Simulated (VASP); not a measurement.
OSZICAR of a VASP run on AuZn (CsCl type):

OSZICAR:
```
       N       E                     dE             d eps       ncg     rms          rms(c)
DAV:   1     0.117400711144E+03    0.11740E+03   -0.10968E+04  2584   0.188E+03
DAV:   2    -0.674053783749E+01   -0.12414E+03   -0.12052E+03  2597   0.327E+02
DAV:   3    -0.105430795817E+02   -0.38025E+01   -0.37861E+01  3087   0.653E+01
DAV:   4    -0.105630574484E+02   -0.19978E-01   -0.19977E-01  2947   0.399E+00
DAV:   5    -0.105632081692E+02   -0.15072E-03   -0.15072E-03  3129   0.370E-01    0.168E+01
DAV:   6     0.124178438032E+02    0.22981E+02   -0.31874E+01  2870   0.980E+01    0.673E+00
DAV:   7     0.121549076095E+02   -0.26294E+00   -0.98319E-01  2933   0.223E+01    0.445E+00
DAV:   8     0.122563554990E+02    0.10145E+00   -0.11923E+00  2576   0.138E+01    0.168E+00
DAV:   9     0.122415135610E+02   -0.14842E-01   -0.21689E-01  2982   0.100E+01    0.513E-01
DAV:  10     0.122442047320E+02    0.26912E-02   -0.25282E-02  2765   0.272E+00    0.226E-01
DAV:  11     0.122422266939E+02   -0.19780E-02   -0.41484E-03  3279   0.171E+00    0.228E-01
DAV:  12     0.122422093565E+02   -0.17337E-04   -0.15510E-03  2909   0.684E-01    0.863E-02
DAV:  13     0.122424161684E+02    0.20681E-03   -0.24922E-04  2618   0.202E-01    0.301E-02
DAV:  14     0.122422179085E+02   -0.19826E-03   -0.18926E-04  2618   0.213E-01    0.111E-02
DAV:  15     0.122422293508E+02    0.11442E-04   -0.17886E-05  2772   0.534E-02    0.255E-03
DAV:  16     0.122422281857E+02   -0.11651E-05   -0.50886E-07  2835   0.776E-03    0.404E-03
DAV:  17     0.122422257506E+02   -0.24351E-05   -0.15842E-06  2744   0.163E-02    0.107E-03
DAV:  18     0.122422266128E+02    0.86221E-06   -0.10594E-07  1403   0.480E-03    0.423E-04
DAV:  19     0.122422262132E+02   -0.39961E-06   -0.67912E-09  1351   0.138E-03    0.250E-04
DAV:  20     0.122422262206E+02    0.74597E-08   -0.10169E-09  1330   0.488E-04
   1 F= 0.12242226E+02 E0= 0.12242401E+02  d E =-.523954E-03
```

### Question
Which electronic solver shows in the log?

### Answer
It is blocked Davidson (ALGO = Normal, or the opening steps of other solvers). The INCAR had ALGO = Normal.

### Question
Can the final energy be trusted as converged?

### Answer
The calculation finished and met its thresholds. It stopped with EDIFF = 1E-7, NELM = 100 (MS2 meta-GGA, plane waves, VASP's PBE PAW potentials (set 64)).

The compound is AuZn in the CsCl type structure. This cell is one point of a volume scan, at 0.97 of the reference volume. The electron count is odd and the run is not spin-polarised, which forces a metal.
